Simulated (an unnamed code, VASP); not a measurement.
## Te2W (2H-WTe2 3 layers, 2H (AA')): VASP beside the unnamed code

Wanted: the spread between two codes on one cell, functional and k mesh. The cell is taken from a series of runs on this material, whose earlier steps may have relaxed, scaled, displaced or heated it; both programs get it as it stands.

Main program and level: unnamed code; plane waves, with VASP 6.6.1 beside it; PBE with D3(BJ).

## Step 1: The structure

The cell holds 9 atoms: 6 Te and 3 W. Cell: a = 3.503 Å, b = 3.503 Å, c = 35.388 Å, α = 90.0°, β = 90.0°, γ = 120.0°. Vacuum lies along c.

## Step 2: unnamed code: single point, PBE with D3(BJ)

The unnamed code runs on its default PAW (the set named soft_2) files.

With cell and atoms fixed, the geometry can't cause a difference; cores, projectors, grids and the points listed under the comparison can.

Contents of input.yaml:

```yaml
crystal:
  lattice:
    - [3.5030423977, 0.0, 0.0]
    - [-1.7515211988, 3.0337237069, 0.0]
    - [0.0, 0.0, 35.3878601421]
  atoms:
    - { symbol: Te, position: [0.3333333333, 0.6666666667, 0.2543245046] }
    - { symbol: W, position: [0.0, 0.0, 0.3058949487] }
    - { symbol: Te, position: [0.3333333333, 0.6666666667, 0.3575084426] }
    - { symbol: Te, position: [0.0, 0.0, 0.4484424834] }
    - { symbol: W, position: [0.3333333333, 0.6666666667, 0.5] }
    - { symbol: Te, position: [0.0, 0.0, 0.5515575166] }
    - { symbol: Te, position: [0.3333333333, 0.6666666667, 0.6424915574] }
    - { symbol: W, position: [0.0, 0.0, 0.6941050513] }
    - { symbol: Te, position: [0.3333333333, 0.6666666667, 0.7456754954] }
kpoints:
  mp_grid: { grid: [18, 18, 1] }
  band_path:
    path: [[0, 0, 0], [0.5, 0, 0], [0.33333333, 0.33333333, 0], [0, 0, 0]]
    npoints: 16
hamiltonian:
  xc: pbe
  dispersion: d3bj
scf:
  occupations: { method: fermi_dirac, width: 0.02585 }
  convergence: { dr2_threshold: 1.0e-10 }
efield:
  axis: 3
  dipole_correction: true
  ramp_position: 0.97
  ramp_width: 0.06
  amplitude: 0
output:
  dos: { projected: true, e_range: [-6, 5] }
  write_potential: true
  write_density: true
  volumetric_format: npy
  elf: true
```

Launch:

```
$ dft run input.yaml --threads 4 --pin off --max-ram 8192MiB --backend cpu --events-out ev --progress --plain --runs-dir out
```

Numbers of over 12 decimals in the logs are rounded to 6 here.

The log of the run:

```text
Engine: dft, x86_64-unknown-linux-gnu
Pseudopotentials: kind: paw
Pseudopotential: Te, paw, valence charge 16, recommended cutoff 420 eV (normal), Te.paw
Pseudopotential: W, paw, valence charge 14, recommended cutoff 420 eV (normal), W.paw
Functional definition: PBE
  parameter kappa = 0.804
  parameter beta = 0.066725
  exchange = pbe_x(kappa = kappa, mu = beta*pi^2/3)
  correlation = pbe_c(beta = beta)
Crystal: 9 atoms, lattice volume = 376.076 Å³
Basis set: ecut = 420 eV, 7325 PW (Γ)
Bands: 83, of which v1, the nominal top of the filled ones, is band 69 counted from 1 (68 counted from 0)
Symmetry: 6 space group operations
k-points: 37 of 324 (time reversal used)
Non-local potential: Te, projectors of the file, l = 0: 2, l = 1: 2, l = 2: 2, l = 3: 2
Non-local potential: W, projectors of the file, l = 0: 3, l = 1: 2, l = 2: 2, l = 3: 1
PAW form: soft (Blöchl's): semilocal exchange-correlation on the pseudo side does not see the compensation charge
PAW one-centre angular grid: Te, 590 points (default); XC on 64 Gauss nodes
PAW one-centre angular grid: W, 590 points (default); XC on 64 Gauss nodes
Initial density: superposition of atomic densities (neutral atoms: chi_scale 0, normalization atom), corrected by the library's trained network
Initial wavefunctions: pseudopotential atomic-orbital guess
Functional: x = pbe(κ = 0.804, μ = 0.219515), c = pbe(β = 0.066725)
SCF iter   1: F=—  HF=-73039.067429 eV  |F-HF|=—  |Δ(HF+E_count)|=         —  Δρ=3.27e-3  dr2=5.93e-2  ethr=1.77e-3  p=0.000 e·Å  D=4.43e-13 V/Å  ΔV_dip=-0.00 eV  dr2_dipole=2.78e-8  V_vac-E_F(+/−)=4.16/4.16 eV  ⟨swp⟩=8.4  Hψ=12897  notcnv=0  defer=3
efield: sawtooth ramp at fractional position 0.9700 (set: `efield.ramp_position`, or a place that a band, a saddle search or an elastic batch's reference lends), width 0.0600; the density the first Hamiltonian is built on has a dipole p = 0.000 e·Å; the dipole correction subtracts the counter field D = 4.43e-13 V/Å, which shifts the + side's vacuum level by -0.00 eV against the − side's; the planar-averaged density in the ramp window peaks in size at 4.2e-5 e/Å³
preconditioner: auto → Resta (q_TF=auto, 2.308 Å⁻¹)  ε∞=4.5  [insulator: Δε(μ)=0.865 eV  Ē_g=7.535 eV  σ=0.026 eV  W_gap=1.00  n_scr=92 (ndim 8)  ℏωp=14.1 eV  f_vac=0.412  D(μ)=0.00/eV (n_scr^D=0)  ε∞_Penn≈4.5  vacuum switching on, ρ_ref=4.1e-3 e/Å³]
SCF iter   2: F=—  HF=-73039.075575 eV  |F-HF|=—  |Δ(HF+E_count)|=   8.15e-3  Δρ=1.89e-3  dr2=2.87e-2  ethr=4.29e-5  p=-0.000 e·Å  D=-1.86e-5 V/Å  ΔV_dip=0.00 eV  dr2_dipole=7.57e-8  V_vac-E_F(+/−)=4.30/4.30 eV  ⟨swp⟩=2.8  Hψ=5061  notcnv=0  defer=213
SCF iter   3: F=—  HF=-73039.077386 eV  |F-HF|=—  |Δ(HF+E_count)|=   1.81e-3  Δρ=1.27e-3  dr2=4.30e-3  ethr=2.08e-5  p=0.000 e·Å  D=4.00e-6 V/Å  ΔV_dip=-0.00 eV  dr2_dipole=5.63e-9  V_vac-E_F(+/−)=4.18/4.18 eV  ⟨swp⟩=2.0  Hψ=3772  notcnv=0  defer=213
SCF iter   4: F=—  HF=-73039.080460 eV  |F-HF|=—  |Δ(HF+E_count)|=   3.07e-3  Δρ=4.12e-4  dr2=1.06e-3  ethr=3.12e-6  p=-0.000 e·Å  D=-6.71e-6 V/Å  ΔV_dip=0.00 eV  dr2_dipole=1.80e-8  V_vac-E_F(+/−)=4.15/4.15 eV  ⟨swp⟩=2.0  Hψ=3770  notcnv=0  defer=211
SCF iter   5: F=—  HF=-73039.080655 eV  |F-HF|=—  |Δ(HF+E_count)|=   1.94e-4  Δρ=9.03e-5  dr2=6.18e-5  ethr=7.68e-7  p=0.000 e·Å  D=3.70e-6 V/Å  ΔV_dip=-0.00 eV  dr2_dipole=3.27e-9  V_vac-E_F(+/−)=4.14/4.14 eV  ⟨swp⟩=2.0  Hψ=3649  notcnv=0  defer=211
SCF iter   6: F=—  HF=-73039.080683 eV  |F-HF|=—  |Δ(HF+E_count)|=   2.87e-5  Δρ=4.27e-5  dr2=1.68e-5  ethr=4.48e-8  p=-0.000 e·Å  D=-6.61e-6 V/Å  ΔV_dip=0.00 eV  dr2_dipole=1.26e-8  V_vac-E_F(+/−)=4.13/4.13 eV  ⟨swp⟩=2.6  Hψ=3893  notcnv=0  defer=211
SCF iter   7: F=—  HF=-73039.080689 eV  |F-HF|=—  |Δ(HF+E_count)|=   5.09e-6  Δρ=1.22e-5  dr2=1.28e-6  ethr=1.22e-8  p=0.000 e·Å  D=1.37e-5 V/Å  ΔV_dip=-0.00 eV  dr2_dipole=5.51e-8  V_vac-E_F(+/−)=4.12/4.12 eV  ⟨swp⟩=2.0  Hψ=3724  notcnv=0  defer=211
SCF iter   8: F=—  HF=-73039.080791 eV  |F-HF|=—  |Δ(HF+E_count)|=   1.02e-4  Δρ=5.07e-6  dr2=7.81e-7  ethr=9.31e-10  p=-0.000 e·Å  D=-4.44e-5 V/Å  ΔV_dip=0.00 eV  dr2_dipole=5.61e-7  V_vac-E_F(+/−)=4.12/4.12 eV  ⟨swp⟩=2.1  Hψ=3981  notcnv=0  defer=211
SCF iter   9: F=—  HF=-73039.080791 eV  |F-HF|=—  |Δ(HF+E_count)|=   5.17e-8  Δρ=3.05e-6  dr2=1.53e-7  ethr=5.66e-10  p=0.000 e·Å  D=1.70e-5 V/Å  ΔV_dip=-0.00 eV  dr2_dipole=8.82e-8  V_vac-E_F(+/−)=4.12/4.12 eV  ⟨swp⟩=2.0  Hψ=3457  notcnv=0  defer=211
SCF iter  10: F=—  HF=-73039.080791 eV  |F-HF|=—  |Δ(HF+E_count)|=   1.92e-8  Δρ=1.22e-6  dr2=1.41e-8  ethr=1.11e-10  p=0.000 e·Å  D=3.53e-6 V/Å  ΔV_dip=-0.00 eV  dr2_dipole=2.12e-9  V_vac-E_F(+/−)=4.12/4.12 eV  ⟨swp⟩=2.1  Hψ=3680  notcnv=0  defer=211
SCF iter  11: F=—  HF=-73039.080791 eV  |F-HF|=—  |Δ(HF+E_count)|=   2.94e-9  Δρ=9.38e-7  dr2=1.68e-8  ethr=1.02e-11  p=0.000 e·Å  D=4.03e-7 V/Å  ΔV_dip=-0.00 eV  dr2_dipole=1.58e-10  V_vac-E_F(+/−)=4.12/4.12 eV  ⟨swp⟩=3.2  Hψ=4859  notcnv=0  defer=211
SCF iter  12: F=—  HF=-73039.080791 eV  |F-HF|=—  |Δ(HF+E_count)|=  8.15e-10  Δρ=2.93e-7  dr2=2.21e-9  ethr=1.02e-11  p=0.000 e·Å  D=4.73e-7 V/Å  ΔV_dip=-0.00 eV  dr2_dipole=7.72e-11  V_vac-E_F(+/−)=4.12/4.12 eV  ⟨swp⟩=2.0  Hψ=3460  notcnv=0  defer=211
SCF iter  13: F=-73039.080791 eV  HF=-73039.080791 eV  |F-HF|=2.04e-10  |Δ(HF+E_count)|=  7.28e-11  Δρ=1.01e-7  dr2=8.87e-11  ethr=1.00e-12  p=0.000 e·Å  D=2.55e-7 V/Å  ΔV_dip=-0.00 eV  dr2_dipole=1.70e-11  V_vac-E_F(+/−)=4.12/4.12 eV  ⟨swp⟩=11.4  Hψ=11812  notcnv=0
SCF 1 converged in 13 iterations: F = -73039.080791 eV  dr2 = 8.87e-11
  greatest PAW one-centre occupation: 0.999 electrons in one spin orbital (limit 2), on the W atom at site 1 (counted from 0), in its partial waves of l = 0
NSCF: frozen V_eff on 49 k-points
efield: sawtooth ramp at fractional position 0.9700 (kept from the solve that this one continues, or follows in the run), width 0.0600; the density the first Hamiltonian is built on has a dipole p = 0.000 e·Å; the dipole correction subtracts the counter field D = 2.55e-7 V/Å, which shifts the + side's vacuum level by -0.00 eV against the − side's; the planar-averaged density in the ramp window peaks in size at 7.1e-6 e/Å³
WARN: The output density's exchange-correlation potential varies sharply where the density is thin. Do not read a vacuum level from v_tot or v_xc, or from such a field of the output density. On a cell that repeats whose density bears no net charge and no dipole along the vacuum's axis use v_es (v_loc + v_h of the components); under efield.dipole_correction with no amplitude use v_es + v_field, which holds any externa [...]
SCF converged after 13 iterations
Free energy (F): -73039.080791 eV
Harris-Foulkes:  -73039.080791 eV  (|F-HF|=2.04e-10)
Internal energy: -73039.080791 eV  (E = F + TS)
E sigma→0 (E₀):  -73039.080791 eV
Fermi energy:    6.342664 eV
Dipole field:    D = -0.000004 V/Å  (p = -0.000008 e·Å, saw-weighted, corrected)
Work function:   Φ+ = 4.1209 eV   Φ− = 4.1208 eV
Levels:          The Fermi level and band energies are counted from a zero that moves with the ramp; work functions are not
--- Per-component energies (eV) ---
  E_band       = -2774.183930
  E_kinetic    = 2441.854114
  E_local      = -186267.319134  (includes V_loc(G=0)·N_el)
  E_nonlocal   = -1854.843232
  E_hartree    = 93455.711271
  E_xc         = -1548.825672
  E_vxc        = -1344.683224  (∫ρ·V_xc dr)
  E_paw        = -53665.456835  (= ΣΔE_a)
  E_vpaw       = -2660.611210  (= ΣTr[D̂ρ^β])
  E_aug_tail   = -0.001217  (compensation charges beyond the density's cutoff)
  E_efield     = 0.000000  (sawtooth field / dipole correction)
  E_vefield    = 0.000000  (∫n·V_field dr)
  E_ewald      = 74404.238793
  E_disp       = -4.438879  (pairwise vdW)
  E_smearing   = -0.000000  (= −TS)
  E_closure    = 0.000000  (closes the sum)
  Σ components = -73039.080791   (vs F -73039.080791, Δ=0.00e0)
--- Band table (eV; the first three rows and the last of 37) ---
  k-point 0: bands = [... 65 lower, 5.0014, 5.0014, 5.7694, 5.9090, 8.9026, 8.9026, 8.9529, 8.9529, ... 10 higher]
  k-point 1: bands = [... 65 lower, 5.0078, 5.0320, 5.7828, 5.8691, 8.7330, 8.7775, 8.8547, 8.9215, ... 10 higher]
  k-point 2: bands = [... 65 lower, 5.0118, 5.0458, 5.7185, 5.7194, 8.3825, 8.4129, 8.4593, 8.4755, ... 10 higher]
  k-point 36: bands = [... 65 lower, 3.9191, 5.6436, 5.7779, 5.9167, 7.0276, 7.0386, 7.0387, 7.2929, ... 10 higher]
```

Run time: 48 s. Hardware: 4 threads of Intel Xeon Platinum 8375C at 2.90GHz (Ice Lake), shared host; peak memory 1.9 GiB.

## Step 3: VASP: single point, PBE with D3(BJ)

The same cell, functional, mesh and smearing now go to VASP, with its own data sets.

Lines of VASP's logs that name or quote its potential files are left out.

Contents of INCAR:

```
SYSTEM = Te2W
PREC = Accurate
ENCUT = 520
EDIFF = 1E-06
NELM = 120
ISMEAR = -1
SIGMA = 0.02585
LREAL = .FALSE.
ALGO = Normal
GGA = PE
IVDW = 12
NBANDS = 36
LASPH = .TRUE.
LORBIT = 11
LWAVE = .FALSE.
LCHARG = .FALSE.
ISIF = 2
LDIPOL = .TRUE.
IDIPOL = 3
DIPOL = 0.5 0.5 0.5
LVHAR = .TRUE.
GGA_COMPAT = .FALSE.
EFERMI = MIDGAP
NELMDL = -8
KPAR = 2
```

Contents of POSCAR:

```
Te2W
1.0
    3.5030423977      0.0000000000      0.0000000000
   -1.7515211988      3.0337237069      0.0000000000
    0.0000000000      0.0000000000     35.3878601421
Te W
6 3
Direct
    0.3333333333      0.6666666667      0.2543245046
    0.3333333333      0.6666666667      0.3575084426
    0.0000000000      0.0000000000      0.4484424834
    0.0000000000      0.0000000000      0.5515575166
    0.3333333333      0.6666666667      0.6424915574
    0.3333333333      0.6666666667      0.7456754954
    0.0000000000      0.0000000000      0.3058949487
    0.3333333333      0.6666666667      0.5000000000
    0.0000000000      0.0000000000      0.6941050513
```

Contents of KPOINTS:

```
Automatic mesh
0
Gamma
18 18 1
0 0 0
```

The projector-augmented-wave data sets are Te and W (PBE family, release 64).

Launch:

```
$ mpirun -np 2 vasp_std
```

The log of the run:

```text
[banner, memory and clock lines left out]
running    2 mpi-ranks, on    1 nodes
 distrk:  each k-point on    1 cores,    2 groups
 distr:  one band on    1 cores,    1 groups

 POSCAR found type information on POSCAR TeW
 POSCAR found :  2 types and       9 ions
 LDA part: xc-table for (Slater+PW92), standard interpolation
 POSCAR, INCAR and KPOINTS ok, starting setup
 FFT: planning ... GRIDC
 FFT: planning ... GRID_SOFT
 FFT: planning ... GRID
 WAVECAR not read
 entering main loop
       N       E                     dE             d eps       ncg     rms          rms(c)
DAV:   1     0.319197856340E+03    0.31920E+03   -0.19574E+04  2672   0.118E+03
DAV:   2    -0.257138434715E+02   -0.34491E+03   -0.33339E+03  3760   0.218E+02
DAV:   3    -0.588347425639E+02   -0.33121E+02   -0.32633E+02  3268   0.701E+01
DAV:   4    -0.604135950945E+02   -0.15789E+01   -0.15672E+01  4208   0.159E+01
DAV:   5    -0.604497397805E+02   -0.36145E-01   -0.36054E-01  3904   0.268E+00
DAV:   6    -0.604509041149E+02   -0.11643E-02   -0.11634E-02  4264   0.404E-01
DAV:   7    -0.604509322911E+02   -0.28176E-04   -0.28168E-04  3944   0.679E-02
DAV:   8    -0.604509335697E+02   -0.12786E-05   -0.12785E-05  3764   0.108E-02    0.338E+01
DAV:   9    -0.588970916732E+02    0.15538E+01   -0.69478E+00  3804   0.977E+00    0.160E+01
DAV:  10    -0.586902755670E+02    0.20682E+00   -0.65560E+00  3620   0.955E+00    0.811E+00
DAV:  11    -0.583343425377E+02    0.35593E+00   -0.99174E-01  3640   0.464E+00    0.222E+00
DAV:  12    -0.583100585537E+02    0.24284E-01   -0.36164E-01  3808   0.218E+00    0.115E+00
DAV:  13    -0.583060006903E+02    0.40579E-02   -0.42163E-02  3696   0.918E-01    0.387E-01
DAV:  14    -0.583057979840E+02    0.20271E-03   -0.57340E-03  3488   0.328E-01    0.162E-01
[...]
DAV:  21    -0.583056628252E+02   -0.11592E-03   -0.18681E-05  3164   0.127E-02    0.770E-03
DAV:  22    -0.583056702290E+02   -0.74037E-05   -0.67019E-07  2060   0.387E-03    0.539E-03
DAV:  23    -0.583056933066E+02   -0.23078E-04   -0.19214E-06  2416   0.392E-03    0.232E-03
DAV:  24    -0.583057050839E+02   -0.11777E-04   -0.84618E-07  2204   0.290E-03    0.226E-03
DAV:  25    -0.583057089981E+02   -0.39142E-05   -0.16700E-07  1780   0.177E-03    0.132E-03
DAV:  26    -0.583057106453E+02   -0.16472E-05   -0.62497E-08  1676   0.966E-04    0.107E-03
DAV:  27    -0.583057132500E+02   -0.26047E-05   -0.10753E-07  1908   0.771E-04    0.104E-03
DAV:  28    -0.583057140515E+02   -0.80152E-06   -0.66385E-08  1776   0.497E-04
   1 F= -.62743764E+02 E0= -.62743764E+02  d E =-.176164E-08
```

OUTCAR, selected parts (step 3):

```text
ion  position               nearest neighbor table
   1  0.333  0.667  0.254-   7 2.72   7 2.72   7 2.72   2 3.65
   2  0.333  0.667  0.358-   7 2.73   7 2.73   7 2.73   1 3.65
   3  0.000  0.000  0.448-   8 2.72   8 2.72   8 2.72   4 3.65
   4  0.000  0.000  0.552-   8 2.72   8 2.72   8 2.72   3 3.65
   5  0.333  0.667  0.642-   9 2.73   9 2.73   9 2.73   6 3.65
   6  0.333  0.667  0.746-   9 2.72   9 2.72   9 2.72   5 3.65
   7  0.000  0.000  0.306-   1 2.72   1 2.72   1 2.72   2 2.73   2 2.73   2 2.73
   8  0.333  0.667  0.500-   3 2.72   4 2.72   3 2.72   4 2.72   3 2.72   4 2.72
   9  0.000  0.000  0.694-   6 2.72   6 2.72   6 2.72   5 2.73   5 2.73   5 2.73

  LATTYP: Found a hexagonal cell.
 ALAT       =     3.5030423977
 C/A-ratio  =    10.1020359232

 Subroutine GETGRP returns: Found 12 space group operations
 (whereof 12 operations were pure point group operations)

The static configuration has the point symmetry D_3h.

 Found     37 irreducible k-points:

   k-points           NKPTS =     37   k-points in BZ     NKDIM =     37   number of bands    NBANDS=     36

   dimension x,y,z NGX =    28 NGY =   28 NGZ =  270
   dimension x,y,z NGXF=    56 NGYF=   56 NGZF=  540

   ENCUT  =  520.0 eV  38.22 Ry    6.18 a.u.   6.51  6.51 65.80*2*pi/ulx,y,z

   NELECT =      54.0000    total number of electrons

 k-points in reciprocal lattice and weights: Automatic mesh
   0.00000000  0.00000000  0.00000000       0.003
   0.05555556 -0.00000000  0.00000000       0.019
   0.11111111 -0.00000000  0.00000000       0.019
   0.16666667 -0.00000000  0.00000000       0.019
   0.22222222  0.00000000  0.00000000       0.019
   0.27777778  0.00000000  0.00000000       0.019
   0.33333333  0.00000000  0.00000000       0.019
   0.38888889 -0.00000000  0.00000000       0.019
   0.44444444  0.00000000  0.00000000       0.019
[...]
0.33333333  0.27777778  0.00000000       0.037
   0.33333333  0.33333333  0.00000000       0.006

 dipolmoment           0.000000      0.000000     -0.000000 electrons x Angstroem

 average (electrostatic) potential at core
       1 -91.8462       2 -91.8694       3 -91.8808       4 -91.8808       5 -91.8694
       6 -91.8462       7 -43.1828       8 -43.1839       9 -43.1828

 E-fermi :   2.9329

 k-point     1 :       0.0000    0.0000    0.0000
  band No.  band energies     occupation
    ...
     23       1.5743      2.00000
     24       1.5878      2.00000
     25       1.5878      2.00000
     26       2.3696      2.00000
     27       2.5007      2.00000
     28       5.5102      0.00000
     29       5.5102      0.00000
     30       5.5607      0.00000
     31       5.5607      0.00000
     32       5.6473      0.00000
    ...

 k-point     2 :       0.0556   -0.0000    0.0000
  band No.  band energies     occupation
    ...
     23       1.5356      2.00000
     24       1.5982      2.00000
     25       1.6223      2.00000
     26       2.3842      2.00000
     27       2.4615      2.00000
     28       5.3368      0.00000
     29       5.3819      0.00000
     30       5.4611      0.00000
     31       5.5274      0.00000
     32       5.5343      0.00000
    ...

 k-point     3 :       0.1111   -0.0000    0.0000
  band No.  band energies     occupation
    ...
     23       1.4231      2.00000
     24       1.6071      2.00000
     25       1.6380      2.00000
     26       2.3132      2.00000
     27       2.3227      2.00000
     28       4.9825      0.00000
     29       5.0125      0.00000
     30       5.0571      0.00000
     31       5.0723      0.00000
     32       5.1215      0.00000
    ...

 Edisp (eV)   -4.43805

  Total      -0.68024    -0.68024    -0.85828    -0.00000     0.00000    -0.00000
  in kB      -2.89798    -2.89798    -3.65649    -0.00000     0.00000    -0.00000
  external pressure =       -3.15 kB  Pullay stress =        0.00 kB

  energy-cutoff  :      520.00
  volume of cell :      376.08
      direct lattice vectors                 reciprocal lattice vectors
     3.503042398  0.000000000  0.000000000     0.285466142  0.164813954  0.000000000
    -1.751521199  3.033723707  0.000000000     0.000000000  0.329627908  0.000000000
     0.000000000  0.000000000 35.387860142     0.000000000  0.000000000  0.028258278

 POSITION                                       TOTAL-FORCE (eV/Angst)
 -----------------------------------------------------------------------------------
     -0.00000      2.02248      9.00000        -0.000000     -0.000000      0.071139
     -0.00000      2.02248     12.65146         0.000000      0.000000     -0.067898
      0.00000      0.00000     15.86942        -0.000000      0.000000      0.068602
      0.00000      0.00000     19.51844         0.000000      0.000000     -0.068602
     -0.00000      2.02248     22.73640         0.000000     -0.000000      0.067898
     -0.00000      2.02248     26.38786         0.000000     -0.000000     -0.071139
      0.00000      0.00000     10.82497        -0.000000     -0.000000     -0.000511
     -0.00000      2.02248     17.69393         0.000000     -0.000000      0.000000
      0.00000      0.00000     24.56289        -0.000000     -0.000000      0.000511
 -----------------------------------------------------------------------------------
    total drift:                                0.000000     -0.000000     -0.000000

  FREE ENERGIE OF THE ION-ELECTRON SYSTEM (eV)
  ---------------------------------------------------
  free  energy   TOTEN  =       -62.7437641845 eV

  energy  without entropy=      -62.7437641828  energy(sigma->0) =      -62.74376418

 vacuum level on the upper side and lower side of the slab         7.069         7.069

 total charge
# of ion       s       p       d       tot
------------------------------------------
    1        1.381   1.998   0.067   3.446
    2        1.384   1.992   0.071   3.447
    3        1.384   1.991   0.072   3.447
    4        1.384   1.991   0.072   3.447
    5        1.384   1.992   0.071   3.447
    6        1.381   1.998   0.067   3.446
    7        0.512   0.523   4.154   5.190
    8        0.513   0.523   4.158   5.194
    9        0.512   0.523   4.154   5.190
--------------------------------------------------
tot          9.833  13.531  12.887  36.251

[... 3 further parts left out ...]
```

This run has no spin polarisation, so a moment on W, if there is one, isn't seen. The data set W keeps the semicore shell frozen, which is cheaper and a little less accurate.

## Step 4: Differences

Known differences besides the potentials themselves: the data sets hold 138 valence electrons in the unnamed code (on its default PAW (the set named soft_2) files) and 54 in VASP; the cutoff is 420 eV in the unnamed code and 520 eV in VASP. Total energies have different zeros and are not compared.

Both answers:

```csv
quantity,unnamed code,VASP,difference
gap on the k mesh (eV),0.881,0.880,+0.002
```

A gap on the mesh is an upper bound, since the band edges may lie between its points; neither run holds spin-orbit coupling, which can move the band edges of a compound of W. Where the cell holds vacuum, a pressure given here is an average over it and none of the material.

## Step 5: Outcome

```yaml
difference_in_gap_on_the_k_mesh_single_point_pbe_with_d3_bj: 0.0016 eV
```

What this shows: The difference in gap on the k mesh is 0.0016 eV (single point, PBE with D3(BJ)), within the 0.08 eV picked in this series as the mark of a large difference. The data sets hold unlike numbers of valence electrons (138 in the unnamed code and 54 in VASP), so part of the differences may come from the potentials. Such differences can come from data sets, numerical settings and the points named under the comparisons, not from the functional's error against experiment.

[Lines on the potential files, build, host, timing and source positions are cut from VASP's logs without a mark.]

[Logs are printed without paths, hosts, clocks, repeated set-up lines and the standing remarks that a program may print on its own settings, such as how far it seeks lower states.]

[Hosts, paths, dates, database ids (printed as entryN), source tags and the programs' standing remarks are cut or masked in the printed files.]

[VASP runs that did not converge can be left out without a line of their own.]
